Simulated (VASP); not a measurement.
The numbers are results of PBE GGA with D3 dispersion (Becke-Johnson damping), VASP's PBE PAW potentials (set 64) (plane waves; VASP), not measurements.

A VASP calculation is set up with these files.

File POSCAR:
```
ZrSe2
1
    1.8691219073    -3.2374143310    -0.0000000000
    1.8691219073     3.2374143310     0.0000000000
   -0.0000000000     0.0000000000     6.0406896080
Zr Se
1 2
Direct
  0.0000000000   1.0000000000   0.0000000000
  0.3333330000   0.6666670000   0.2648936141
  0.6666670000   0.3333330000   0.7351063859
```

### KPOINTS
```
k-points along high-symmetry lines
10
Line-mode
Reciprocal
  0.000000   0.000000   0.000000 ! GAMMA
  0.500000  -0.000000   0.000000 ! M

  0.500000  -0.000000   0.000000 ! M
  0.333333   0.333333   0.000000 ! K

  0.333333   0.333333   0.000000 ! K
  0.000000   0.000000   0.000000 ! GAMMA

  0.000000   0.000000   0.000000 ! GAMMA
  0.000000   0.000000   0.500000 ! A

  0.000000   0.000000   0.500000 ! A
  0.500000  -0.000000   0.500000 ! L

  0.500000  -0.000000   0.500000 ! L
  0.333333   0.333333   0.500000 ! H

  0.333333   0.333333   0.500000 ! H
  0.000000   0.000000   0.500000 ! A

  0.500000  -0.000000   0.500000 ! L
  0.500000  -0.000000   0.000000 ! M

  0.333333   0.333333   0.500000 ! H
  0.333333   0.333333   0.000000 ! K
```

### INCAR
```
SYSTEM  =  ZrSe2
PREC  =  Accurate; ENCUT  =  520; LREAL  =  F
LASPH  =  T; ICHARG  =  11
EDIFF  =  1E-7; NELM  =  100; ALGO  =  Normal
LMAXMIX  =  4
ISMEAR  =  0; SIGMA  =  0.05
GGA  =  PE; IVDW  =  12
LWAVE  =  F; LCHARG  =  F; LORBIT  =  11
```

POTCAR, in this order: Zr_sv Se (PBE.64 set). Program: vasp_std. Read from the step before: CHGCAR.

The resulting files:

### OSZICAR
```
       N       E                     dE             d eps       ncg     rms          rms(c)
DAV:   1     0.173116313868E+03    0.17312E+03   -0.12013E+04  2888   0.137E+03
DAV:   2    -0.938258969652E+01   -0.18250E+03   -0.18062E+03  3888   0.311E+02
DAV:   3    -0.185257355791E+02   -0.91431E+01   -0.90665E+01  4936   0.630E+01
DAV:   4    -0.187370404947E+02   -0.21130E+00   -0.21082E+00  3864   0.836E+00
DAV:   5    -0.187415159822E+02   -0.44755E-02   -0.44752E-02  4400   0.917E-01
DAV:   6    -0.187415575048E+02   -0.41523E-04   -0.41522E-04  3688   0.103E-01
DAV:   7    -0.187415584238E+02   -0.91895E-06   -0.91833E-06  4488   0.114E-02
DAV:   8    -0.187415584336E+02   -0.98767E-08   -0.10245E-07  3304   0.151E-03
   1 F= -.19956125E+02 E0= -.19954843E+02  d E =-.256453E-02
```

OUTCAR:
```
 val. band max:        5.0006433236   @ k =   0.0000   0.0000   0.0000

 cond. band min:       5.0207610380   @ k =   0.5000   0.0000   0.5000



 k-point     1 :       0.0000    0.0000    0.0000
  band No.  band energies     occupation
      1     -44.5776      2.00000
      2     -22.6340      2.00000
      3     -22.5146      2.00000
      4     -22.5146      2.00000
      5      -8.5478      2.00000
      6      -7.1521      2.00000
      7      -0.1375      2.00000
      8       2.2516      2.00000
      9       2.2516      2.00000
     10       4.8958      1.99889
     11       4.8958      1.99889
     12       5.0006      1.23299
     13       5.9467      0.00000
     14       5.9467      0.00000
     15       6.2268      0.00000
     16       8.9549      0.00000

 k-point     2 :       0.0556    0.0000    0.0000
  band No.  band energies     occupation
      1     -44.5772      2.00000
      2     -22.6325      2.00000
      3     -22.5211      2.00000
      4     -22.5160      2.00000
      5      -8.5179      2.00000
      6      -7.1545      2.00000
      7      -0.0918      2.00000
      8       2.2009      2.00000
      9       2.2678      2.00000
     10       4.5728      2.00000
     11       4.7494      2.00000
     12       4.9792      1.63368
     13       5.9978      0.00000
     14       6.0919      0.00000
     15       6.2904      0.00000
     16       8.8363      0.00000

 k-point     3 :       0.1111    0.0000    0.0000
  band No.  band energies     occupation
      1     -44.5759      2.00000
      2     -22.6281      2.00000
      3     -22.5397      2.00000
      4     -22.5200      2.00000
      5      -8.4306      2.00000
      6      -7.1614      2.00000
      7       0.0426      2.00000
      8       2.0715      2.00000
      9       2.3124      2.00000
     10       3.8974      2.00000
     11       4.4530      2.00000
     12       4.8790      1.99981
     13       5.9540      0.00000
     14       6.3795      0.00000
...
```

The density is held fixed in this step, so its total energy and stress have no physical meaning.

The compound is ZrSe2 in the 1T layered structure. It was relaxed first.
